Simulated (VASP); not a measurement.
Output of a VASP run:

### OSZICAR
```
       N       E                     dE             d eps       ncg     rms          rms(c)
DAV:   1     0.377978017203E+03    0.37798E+03   -0.18373E+04  4024   0.147E+03
DAV:   2    -0.692480148195E+01   -0.38490E+03   -0.38005E+03  4022   0.479E+02
DAV:   3    -0.351825658862E+02   -0.28258E+02   -0.28008E+02  5284   0.118E+02
DAV:   4    -0.358119222928E+02   -0.62936E+00   -0.62480E+00  4714   0.172E+01
DAV:   5    -0.358235664837E+02   -0.11644E-01   -0.11588E-01  4894   0.229E+00    0.349E+01
DAV:   6    -0.328987401486E+02    0.29248E+01   -0.44891E+01  4830   0.537E+01    0.103E+01
DAV:   7    -0.323231093709E+02    0.57563E+00   -0.11096E+01  4775   0.275E+01    0.100E+01
DAV:   8    -0.321664656190E+02    0.15664E+00   -0.11595E+00  4870   0.858E+00    0.729E-01
DAV:   9    -0.321668664124E+02   -0.40079E-03   -0.22859E-02  4813   0.127E+00    0.531E-01
DAV:  10    -0.321671731117E+02   -0.30670E-03   -0.46503E-03  4758   0.651E-01    0.193E-01
DAV:  11    -0.321667912655E+02    0.38185E-03   -0.26299E-03  4944   0.450E-01    0.345E-02
DAV:  12    -0.321667960873E+02   -0.48217E-05   -0.44042E-05  5748   0.496E-02    0.887E-03
DAV:  13    -0.321667980319E+02   -0.19446E-05   -0.68450E-06  4763   0.157E-02    0.436E-03
DAV:  14    -0.321667976548E+02    0.37710E-06   -0.16790E-07  3546   0.293E-03    0.688E-04
DAV:  15    -0.321667977035E+02   -0.48661E-07   -0.12167E-08  2639   0.972E-04
   1 F= -.32166798E+02 E0= -.32166798E+02  d E =0.000000E+00
```

**OUTCAR**
```
------------------------ aborting loop because EDIFF is reached ----------------------------------------
  FORCE on cell =-STRESS in cart. coord.  units (eV):
  Direction    XX          YY          ZZ          XY          YZ          ZX
  --------------------------------------------------------------------------------------
  Total       -0.1210609     -0.1210608      0.1809431     -0.0000000      0.0000000      0.0000000
  in kB       -3.8054170     -3.8054166      5.6877514     -0.0000000      0.0000000      0.0000000
  external PRESSURE =      -0.6410274 kB  Pullay stress =       0.0000000 kB
  volume of cell :       50.97
      direct lattice vectors                 reciprocal lattice vectors
     3.121551661  0.000000000  0.000000000     0.320353500  0.184956189  0.000000000
    -1.560775830  2.703342895  0.000000000     0.000000000  0.369912378  0.000000000
     0.000000000  0.000000000  6.040048203     0.000000000  0.000000000  0.165561593
  FREE ENERGIE OF THE ION-ELECTRON SYSTEM (eV)
  ---------------------------------------------------
  free  energy   TOTEN  =       -32.1667977035 eV

  energy  without entropy=      -32.1667977035  energy(sigma->0) =      -32.16679770

 total charge

# of ion       s       p       d       tot
------------------------------------------
    1        2.218   6.222   3.277  11.717
    2        2.218   6.222   3.277  11.717
    3        1.308   2.425   0.000   3.733
    4        1.308   2.425   0.000   3.733
--------------------------------------------------
tot          7.051  17.295   6.553  30.900

 Electric field gradients after diagonalization (V/A^2)
 (convention: |V_zz| > |V_xx| > |V_yy|)
----------------------------------------------------------------------
 ion       V_xx      V_yy      V_zz     asymmetry (V_yy - V_xx)/ V_zz
----------------------------------------------------------------------
   1       4.535     4.530    -9.064       0.001
   2       4.535     4.530    -9.064       0.001
   3      -5.628    -5.627    11.255       0.000
   4      -5.628    -5.627    11.255       0.000
```
(Selected blocks of OUTCAR.)

**POSCAR**
```
VS
1
    3.1215516605    -0.0000000000     0.0000000000
   -1.5607758302     2.7033428951     0.0000000000
    0.0000000000     0.0000000000     6.0400482035
V S
2 2
Direct
  0.0000000000   1.0000000000   0.0000000000
  0.0000000000   1.0000000000   0.5000000000
  0.3333330000   0.6666670000   0.2500000000
  0.6666670000   0.3333330000   0.7500000000
```

Task: Reconstruct the remaining input files.

Result: Several could match; the one computed here: the input of the run itself, PBEsol GGA, plane waves, VASP's PBE PAW potentials (set 64).

INCAR:
```
SYSTEM = VS
PREC = Accurate
ENCUT = 400
EDIFF = 1E-7
NELM = 100
ALGO = Normal
LREAL = .FALSE.
LASPH = .TRUE.
ISMEAR = -5
GGA = PS
LMAXMIX = 4
LWAVE = .FALSE.
LCHARG = .TRUE.
LORBIT = 11
NEDOS = 601
ISIF = 2
LEFG = .TRUE.
```

### KPOINTS
```
Automatic mesh
0
gamma
13 13 6
```

POTCAR, in this order: V_sv S (PBE.64 set). Program: vasp_std.

For a metal the tetrahedron method with Blöchl corrections gives inexact stress and forces.

The structure was generated: VS was put into the NiAs type type (P6_3/mmc), which need not be its known phase. It was relaxed first, which changed the volume by -39 %. The run is not spin-polarised, so no magnetic state was tried.
